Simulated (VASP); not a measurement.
Input of a VASP 6.6.1 run:

Contents of INCAR:

```
  PREC = Accurate
  ENCUT = 520
  EDIFF = 1E-7
  ISMEAR = 0
  SIGMA = 0.1
  LREAL = False
  LASPH = True
  NELM = 60
  ALGO = Fast
  ISIF = 2
  LWAVE = False
  LCHARG = True
  LDIPOL = True
  IDIPOL = 3
  DIPOL = 0.5 0.5 0.498
  GGA = PE
  IVDW = 12
  LELF = True
  LVHAR = True
  LVACPOTAV = True
  NBANDS = 23
```

The input KPOINTS:

```
regular mesh
0
Gamma
  6 6 1
```

POSCAR

```
GaBiH2
1.0
    4.4091000000      0.0000000000      0.0000000000
   -2.2045500000      3.8183926078      0.0000000000
    0.0000000000      0.0000000000     32.0000000000
Ga Bi H
1 1 2
Direct
    0.3333333333      0.6666666667      0.5140625000
    0.6666666667      0.3333333333      0.4859375000
    0.3333333333      0.6666666667      0.5618750000
    0.6666666667      0.3333333333      0.4300000000
```

Potentials or basis: VASP PAW PBE potentials, release 64 (Ga_d, Bi_d, H).

Run with:

```console
$ cat potpaw_PBE.64/Ga_d/POTCAR potpaw_PBE.64/Bi_d/POTCAR potpaw_PBE.64/H/POTCAR > POTCAR
$ mpirun -np 1 vasp_std > vasp.out
```

What does it give for the ionisation potential of the upper face?

4.92 eV.

Predict the largest force.

0.562 eV/Å.

Forces in eV/Å, atoms in the order of the input:
```
Ga   0.000  0.000 -0.562
Bi   0.000  0.000  0.021
H    0.000  0.000  0.492
H    0.000  0.000  0.050
```

The PBE+D3(BJ) single point behind this (4 atoms in its input) took 3.7 min of wall time on one MPI rank of Intel Xeon Platinum 8259CL (Skylake/Cascade Lake). The host was shared, so the time is rough.
